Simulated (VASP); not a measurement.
Output of a VASP run:

**OSZICAR**
```
       N       E                     dE             d eps       ncg     rms          rms(c)
DAV:   1     0.766408471555E+02    0.76641E+02   -0.87546E+03  1241   0.222E+03
DAV:   2    -0.132682625292E+00   -0.76774E+02   -0.74504E+02  1236   0.404E+02
DAV:   3    -0.949306115660E+01   -0.93604E+01   -0.90702E+01  1471   0.969E+01
DAV:   4    -0.974829477317E+01   -0.25523E+00   -0.25516E+00  1401   0.169E+01
DAV:   5    -0.975412132885E+01   -0.58266E-02   -0.58262E-02  1502   0.278E+00    0.335E+00
DAV:   6    -0.931305407266E+01    0.44107E+00   -0.58249E-01  1506   0.386E+00    0.172E+00
DAV:   7    -0.921642939959E+01    0.96625E-01   -0.30509E-01  1446   0.395E+00    0.509E-01
DAV:   8    -0.921489038381E+01    0.15390E-02   -0.17865E-02  1496   0.225E+00    0.113E-01
DAV:   9    -0.921455391169E+01    0.33647E-03   -0.18720E-03  1436   0.747E-01    0.355E-02
DAV:  10    -0.921452602948E+01    0.27882E-04   -0.18715E-04  1381   0.105E-01    0.894E-03
DAV:  11    -0.921452878727E+01   -0.27578E-05   -0.15198E-05  1386   0.482E-02    0.706E-03
DAV:  12    -0.921452742338E+01    0.13639E-05   -0.77776E-06  1501   0.263E-02    0.902E-04
DAV:  13    -0.921452736357E+01    0.59815E-07   -0.34658E-07  1241   0.481E-03
   1 F= -.92145274E+01 E0= -.92142796E+01  d E =-.495598E-03
```

OUTCAR:
```
------------------------ aborting loop because EDIFF is reached ----------------------------------------
  FORCE on cell =-STRESS in cart. coord.  units (eV):
  Direction    XX          YY          ZZ          XY          YZ          ZX
  --------------------------------------------------------------------------------------
  Total        0.0028303      0.0028303      0.0222931     -0.0916091      0.0000000      0.0000000
  in kB        0.0706493      0.0706493      0.5564734     -2.2867148      0.0000000      0.0000000
  external PRESSURE =       0.2325906 kB  Pullay stress =       0.0000000 kB
  volume of cell :       64.19
      direct lattice vectors                 reciprocal lattice vectors
     0.000000000  3.177867295  3.177867295    -0.157338225  0.157338225  0.157338225
     3.177867295  0.000000000  3.177867295     0.157338225 -0.157338225  0.157338225
     3.177867295  3.177867295  0.000000000     0.157338225  0.157338225 -0.157338225
 POSITION                                       TOTAL-FORCE (eV/Angst)
 -----------------------------------------------------------------------------------
      1.58893      1.58893      1.58893        -0.000000     -0.000000     -0.079678
      4.76680      4.76680      4.71680        -0.000000     -0.000000      0.205607
      0.00000      0.00000      0.00000         0.000000      0.000000     -0.125929
 -----------------------------------------------------------------------------------
    total drift:                                0.000000      0.000000     -0.000031
  FREE ENERGIE OF THE ION-ELECTRON SYSTEM (eV)
  ---------------------------------------------------
  free  energy   TOTEN  =        -9.2145273636 eV

  energy  without entropy=       -9.2140317652  energy(sigma->0) =       -9.21427956
```
(Selected blocks of OUTCAR.)

### POSCAR
```
Mg2Ge
1
    0.0000000000     3.1778672954     3.1778672954
    3.1778672954     0.0000000000     3.1778672954
    3.1778672954     3.1778672954     0.0000000000
Mg Ge
2 1
Direct
  0.2500000000   0.2500000000   0.2500000000
  0.7421330887   0.7421330887   0.7578669113
  0.0000000000   0.0000000000   0.0000000000
```

Q: Write an INCAR and KPOINTS that could have produced this output.

A: This is not unique; one that fits is the input of the run itself, PBEsol GGA, plane waves, VASP's PBE PAW potentials (set 64).

INCAR:
```
! general
SYSTEM =Mg2Ge
PREC   =Accurate
ENCUT  =480
LREAL  =.FALSE.
LASPH  =.TRUE.   ! aspherical one-centre terms

! electronic loop
EDIFF  =1E-7   ! SCF stop (eV)
NELM   =100
ALGO   =Normal   ! blocked Davidson
LMAXMIX=4   ! l cut-off of mixed one-centre charges

! smearing
ISMEAR =0   ! Gaussian
SIGMA  =0.05   ! width (eV)

! functional
GGA    =PS

! ions
ISIF   =2   ! forces and stress, cell fixed

! output
LWAVE  =.FALSE.
LCHARG =.FALSE.
```

KPOINTS:
```
Automatic mesh
0
Gamma
6 6 6
0 0 0
```

POTCAR, in this order: Mg Ge_d (PBE.64 set). Program: vasp_std.

The compound is Mg2Ge in the antifluorite structure. This cell was strained or had an atom moved on purpose.
